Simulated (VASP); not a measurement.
# Sn₆S₁₁: nudged elastic band

Sn₆S₁₁, defect, 17 atoms in the cell. PBE, nudged elastic band; PAW potentials Sn_d, S (PBE set).

Path: a S atom hops into a neighbouring S vacancy; Moving images: 3.

## Input

INCAR.step1:
```
SYSTEM = Sn6S11
PREC = Normal ; ENCUT = 300
EDIFF = 1E-6 ; ISMEAR = 0
SIGMA = 0.05 ; LREAL = .False.
LASPH = .True. ; NELM = 100
ALGO = Normal ; LWAVE = .False.
LCHARG = .False. ; ISYM = 0
IBRION = 2 ; NSW = 100
ISIF = 2 ; EDIFFG = -0.02
POTIM = 0.5 ; KPAR = 6
```

INCAR.step3, as INCAR.step1 but for:
```
- IBRION = 2
- ISIF = 2
- EDIFFG = -0.02
- POTIM = 0.5
- KPAR = 6
+ IBRION = 1
+ POTIM = 0.3
+ EDIFFG = -0.05
+ SPRING = -5
+ IMAGES = 3
+ KPAR = 2
```

KPOINTS:
```
k-points
0
Gamma
  2 2 3
```

00/POSCAR:
```
Sn6S11
1.0
    7.2780000000      0.0000000000      0.0000000000
   -5.4585000000      9.4543993332      0.0000000000
    0.0000000000      0.0000000000      5.8680000000
Sn S
6 11
Direct
    0.0389644579      0.0159523422      0.9118732497
    0.9899392211      0.3300325144      0.0103010069
    0.0018937768      0.6698972819      0.9967835737
    0.5165359689      0.9867657405      0.0332553747
    0.4961221822      0.3469566067      0.0488826111
    0.5028618633      0.6662330752      0.9938557127
    0.3242393756      0.4312250599      0.7560469166
    0.3363376070      0.7788918599      0.7442294401
    0.7883319945      0.1172929467      0.7377518852
    0.8124241450      0.4362413601      0.7661500430
    0.8190543498      0.7584563800      0.7279527487
    0.1543245668      0.2224446549      0.2657254718
    0.1686444619      0.5585242251      0.2507378267
    0.1799716824      0.8925576650      0.2437469338
    0.6438735928      0.2158041895      0.2630626805
    0.6744721786      0.5664690904      0.2705663555
    0.7186752420      0.8951438962      0.2290781695
```

01/POSCAR:
```
Sn6S11
1.0
    7.2780000000      0.0000000000      0.0000000000
   -5.4585000000      9.4543993332      0.0000000000
    0.0000000000      0.0000000000      5.8680000000
Sn S
6 11
Direct
    0.0277261448      0.0102150999      0.9143571141
    0.9859506238      0.3358148247     -0.0080159091
   -0.0017867125      0.6708220968      0.9918210527
    0.5124241194      0.9925271319      0.0150129131
    0.4848966309      0.3411890477      0.0512824226
    0.4992546204      0.6671865712      0.9888771652
    0.3207441577      0.4352466070      0.7487143872
    0.3325933908      0.7794731860      0.7381592660
    0.8028204993      0.1189726172      0.7301893689
    0.8022320846      0.4383578615      0.7599711210
    0.8182651278      0.7622225137      0.7210064851
    0.1996721678      0.1961823394      0.3754752451
    0.1649673550      0.5591213382      0.2446601109
    0.1764688793      0.8965616895      0.2364549236
    0.6584356736      0.2175494818      0.2554328318
    0.6735775562      0.5701635855      0.2636561990
    0.7084243479      0.8972828968      0.2229453026
```

02/POSCAR:
```
Sn6S11
1.0
    7.2780000000      0.0000000000      0.0000000000
   -5.4585000000      9.4543993332      0.0000000000
    0.0000000000      0.0000000000      5.8680000000
Sn S
6 11
Direct
    0.0164878318      0.0044778576      0.9168409785
    0.9819620264      0.3415971350     -0.0263328251
   -0.0054672019      0.6717469117      0.9868585318
    0.5083122699      0.9982885234     -0.0032295485
    0.4736710795      0.3354214886      0.0536822342
    0.4956473776      0.6681400672      0.9838986177
    0.3172489398      0.4392681542      0.7413818578
    0.3288491745      0.7800545120      0.7320890919
    0.8173090041      0.1206522877      0.7226268527
    0.7920400242      0.4404743629      0.7537921990
    0.8174759057      0.7659886474      0.7140602214
    0.2450197687      0.1699200239      0.4852250184
    0.1612902482      0.5597184513      0.2385823952
    0.1729660762      0.9005657139      0.2291629135
    0.6729977544      0.2192947741      0.2478029831
    0.6726829337      0.5738580806      0.2567460426
    0.6981734539      0.8994218974      0.2168124358
```

03/POSCAR:
```
Sn6S11
1.0
    7.2780000000      0.0000000000      0.0000000000
   -5.4585000000      9.4543993332      0.0000000000
    0.0000000000      0.0000000000      5.8680000000
Sn S
6 11
Direct
    0.0052495188     -0.0012593847      0.9193248429
    0.9779734290      0.3473794452     -0.0446497411
   -0.0091476912      0.6726717266      0.9818960108
    0.5042004204      1.0040499148     -0.0214720101
    0.4624455282      0.3296539295      0.0560820457
    0.4920401347      0.6690935632      0.9789200702
    0.3137537218      0.4432897013      0.7340493283
    0.3251049583      0.7806358381      0.7260189178
    0.8317975089      0.1223319582      0.7150643365
    0.7818479637      0.4425908643      0.7476132770
    0.8166866836      0.7697547811      0.7071139578
    0.2903673696      0.1436577085      0.5949747917
    0.1576131413      0.5603155644      0.2325046795
    0.1694632731      0.9045697384      0.2218709033
    0.6875598351      0.2210400664      0.2401731344
    0.6717883112      0.5775525758      0.2498358862
    0.6879225599      0.9015608980      0.2106795689
```

04/POSCAR:
```
Sn6S11
1.0
    7.2780000000      0.0000000000      0.0000000000
   -5.4585000000      9.4543993332      0.0000000000
    0.0000000000      0.0000000000      5.8680000000
Sn S
6 11
Direct
   -0.0059887942     -0.0069966271      0.9218087074
    0.9739848317      0.3531617555     -0.0629666571
   -0.0128281805      0.6735965415      0.9769334898
    0.5000885709      1.0098113062     -0.0397144717
    0.4512199769      0.3238863704      0.0584818572
    0.4884328918      0.6700470592      0.9739415228
    0.3102585039      0.4473112484      0.7267167989
    0.3213607420      0.7812171641      0.7199487437
    0.8462860137      0.1240116287      0.7075018202
    0.7716559033      0.4447073657      0.7414343551
    0.8158974616      0.7735209148      0.7001676942
    0.3357149706      0.1173953930      0.7047245650
    0.1539360345      0.5609126775      0.2264269638
    0.1659604700      0.9085737628      0.2145788932
    0.7021219159      0.2227853587      0.2325432858
    0.6708936887      0.5812470709      0.2429257297
    0.6776716659      0.9036998986      0.2045467020
```

POSCAR.step1:
```
Sn6S11
1.0
    7.2780000000      0.0000000000      0.0000000000
   -5.4585000000      9.4543993332      0.0000000000
    0.0000000000      0.0000000000      5.8680000000
Sn S
6 11
Direct
    0.0000000000      0.0000000000      0.0000000000
    0.0000000000      0.3333333333      0.0000000000
    0.0000000000      0.6666666667      0.0000000000
    0.5000000000      0.0000000000      0.0000000000
    0.5000000000      0.3333333333      0.0000000000
    0.5000000000      0.6666666667      0.0000000000
    0.3333333334      0.4444444444      0.7500000000
    0.3333333333      0.7777777778      0.7500000000
    0.8333333334      0.1111111111      0.7500000000
    0.8333333334      0.4444444444      0.7500000000
    0.8333333333      0.7777777778      0.7500000000
    0.1666666667      0.2222222222      0.2500000000
    0.1666666666      0.5555555556      0.2500000000
    0.1666666666      0.8888888889      0.2500000000
    0.6666666667      0.2222222222      0.2500000000
    0.6666666666      0.5555555556      0.2500000000
    0.6666666667      0.8888888889      0.2500000000
```

POSCAR.step2:
```
Sn6S11
1.0
    7.2780000000      0.0000000000      0.0000000000
   -5.4585000000      9.4543993332      0.0000000000
    0.0000000000      0.0000000000      5.8680000000
Sn S
6 11
Direct
    0.0000000000      0.0000000000      0.0000000000
    0.0000000000      0.3333333333      0.0000000000
    0.0000000000      0.6666666667      0.0000000000
    0.5000000000      0.0000000000      0.0000000000
    0.5000000000      0.3333333333      0.0000000000
    0.5000000000      0.6666666667      0.0000000000
    0.3333333334      0.4444444444      0.7500000000
    0.3333333333      0.7777777778      0.7500000000
    0.8333333334      0.1111111111      0.7500000000
    0.8333333334      0.4444444444      0.7500000000
    0.8333333333      0.7777777778      0.7500000000
    0.3333333333      0.1111111111      0.7500000000
    0.1666666666      0.5555555556      0.2500000000
    0.1666666666      0.8888888889      0.2500000000
    0.6666666667      0.2222222222      0.2500000000
    0.6666666666      0.5555555556      0.2500000000
    0.6666666667      0.8888888889      0.2500000000
```

Commands (each step's output is kept before the next begins):
```
cat potpaw_PBE.64/Sn_d/POTCAR potpaw_PBE.64/S/POTCAR > POTCAR
cp INCAR.step1 INCAR
cp POSCAR.step1 POSCAR
mpirun -np 6 vasp_std > vasp.out
cp POSCAR.step2 POSCAR
mpirun -np 6 vasp_std > vasp.out
# 00 and 04 hold the relaxed ends, the second shifted as a whole so that the mean position stays; the images between are interpolated (pair-distance (IDPP))
cp INCAR.step3 INCAR
mpirun -np 6 vasp_std > vasp.out
```

## Result

- Barrier (eV): 1.650
- Barrier of the reverse step (eV): 1.650
- Energy of the second end over the first (eV): 0.000
- Top of the path (share of its length): 0.50
- Length of the path (Å): 4.74
- Steps of the band: 98
- Ionic steps, all stages: 205
- Electronic steps, all stages: 2683

Energy along the relaxed band:

| Image | Distance along the path (Å) | Energy above the first end (eV) | Slope along the path (eV/Å) | Largest force across the path (eV/Å) |
|---|---|---|---|---|
| 0 | 0.000 | 0.000 | relaxed end |  |
| 1 | 1.187 | 0.920 | 0.805 | 0.043 |
| 2 | 2.372 | 1.650 | -0.001 | 0.002 |
| 3 | 3.558 | 0.917 | -0.799 | 0.047 |
| 4 | 4.744 | -0.000 | relaxed end |  |

The cell is SnS2 (18 atoms) with one S atom missing.

The two ends have the same energy within 0.01 eV.

Limits: the cell holds 17 atoms, so the vacancy or interstitial meets its own images and the barrier isn't that of a lone defect; the atom stays on the straight, symmetric line between the sites, so the barrier is an upper bound: a way around it wasn't tried.

VASP 6.6.1 took 4876 s on 6 cores (Intel Xeon Platinum 8259CL @ 2.50GHz (Skylake/Cascade Lake)), a shared host.
